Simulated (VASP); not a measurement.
All values below come from LDA (Ceperley-Alder, Perdew-Zunger), VASP's LDA PAW potentials (set 64) (plane waves; VASP).

VASP ran on this input.

### INCAR
```
SYSTEM = Si
PREC = Accurate; ENCUT = 500; LREAL = F
LASPH = T
EDIFF = 1E-6; NELM = 100; ALGO = Normal
ISMEAR = 0; SIGMA = 0.05
IBRION = 2; NSW = 30; ISIF = 3
EDIFFG = -0.01
LWAVE = F; LCHARG = F
LATTICE_CONSTRAINTS = .FALSE. .FALSE. .TRUE.
```

**POSCAR**
```
Si
1
    5.4843157214     0.0000000000     0.0000000000
    0.0000000000     3.8285099448     0.0000000000
    0.0000000000     0.0000000000     3.8039052016
Si
4
Direct
  0.9996204272   0.0000000000   0.0000000000
  0.2503795728   0.0000000000   0.5000000000
  0.4996204272   0.5000000000   0.5000000000
  0.7503795728   0.5000000000   0.0000000000
```

File KPOINTS:
```
Automatic mesh
0
Gamma
4 6 6
0 0 0
```

POTCAR, in this order: Si (LDA.64 set). Program: vasp_std.

The run wrote:

### OSZICAR
```
       N       E                     dE             d eps       ncg     rms          rms(c)
DAV:   1     0.283426152289E+02    0.28343E+02   -0.58222E+03  1152   0.102E+03
DAV:   2    -0.219268856872E+02   -0.50270E+02   -0.46094E+02  1592   0.139E+02
DAV:   3    -0.243008607226E+02   -0.23740E+01   -0.23390E+01  1484   0.291E+01
DAV:   4    -0.243397709583E+02   -0.38910E-01   -0.38856E-01  1400   0.468E+00
DAV:   5    -0.243407443861E+02   -0.97343E-03   -0.97269E-03  1448   0.662E-01    0.711E+00
DAV:   6    -0.239767320561E+02    0.36401E+00   -0.18459E-01  1304   0.235E+00    0.429E+00
DAV:   7    -0.238110307398E+02    0.16570E+00   -0.35688E-01  1268   0.328E+00    0.306E-01
DAV:   8    -0.238112719936E+02   -0.24125E-03   -0.22131E-02  1364   0.101E+00    0.878E-02
DAV:   9    -0.238111843888E+02    0.87605E-04   -0.77942E-04  1400   0.180E-01    0.805E-02
DAV:  10    -0.238112117868E+02   -0.27398E-04   -0.55375E-05  1380   0.531E-02    0.611E-02
DAV:  11    -0.238112111200E+02    0.66680E-06   -0.27739E-06  1208   0.124E-02
   1 F= -.23811211E+02 E0= -.23811211E+02  d E =-.238112E+02
```

OUTCAR:
```
------------------------ aborting loop because EDIFF is reached ----------------------------------------
  FORCE on cell =-STRESS in cart. coord.  units (eV):
  Direction    XX          YY          ZZ          XY          YZ          ZX
  --------------------------------------------------------------------------------------
  Total       -1.2164570     -0.5317603     -0.0197671      0.0000000      0.0000000      0.0000000
  in kB      -24.4020003    -10.6670568     -0.3965264      0.0000000      0.0000000      0.0000000
  external PRESSURE =     -11.8218612 kB  Pullay stress =       0.0000000 kB
  volume of cell :       79.87
      direct lattice vectors                 reciprocal lattice vectors
     5.484315721  0.000000000  0.000000000     0.182338153  0.000000000  0.000000000
     0.000000000  3.828509945  0.000000000     0.000000000  0.261198224  0.000000000
     0.000000000  0.000000000  3.803905202     0.000000000  0.000000000  0.262887729
 POSITION                                       TOTAL-FORCE (eV/Angst)
 -----------------------------------------------------------------------------------
      5.48223      0.00000      0.00000        -0.004423     -0.000000      0.000000
      1.37316      0.00000      1.90195         0.004423      0.000000     -0.000000
      2.74008      1.91425      1.90195        -0.004423     -0.000000      0.000000
      4.11532      1.91425      0.00000         0.004423      0.000000     -0.000000
 -----------------------------------------------------------------------------------
    total drift:                                0.000000     -0.000000      0.000000
  FREE ENERGIE OF THE ION-ELECTRON SYSTEM (eV)
  ---------------------------------------------------
  free  energy   TOTEN  =       -23.8112111200 eV

  energy  without entropy=      -23.8112111200  energy(sigma->0) =      -23.81121112

 reached required accuracy - stopping structural energy minimisation
```
(Selected blocks of OUTCAR.)

The compound is Si in the diamond structure. This cell models a (110) film as a strained bulk crystal, held at nominal strains of +2 % along x and +0 % along y and free to relax along z. The strains count from a bulk cell that the coarse k-mesh left slightly non-cubic, so they are not the exact strains against cubic silicon, and the stresses carry the same mesh error.
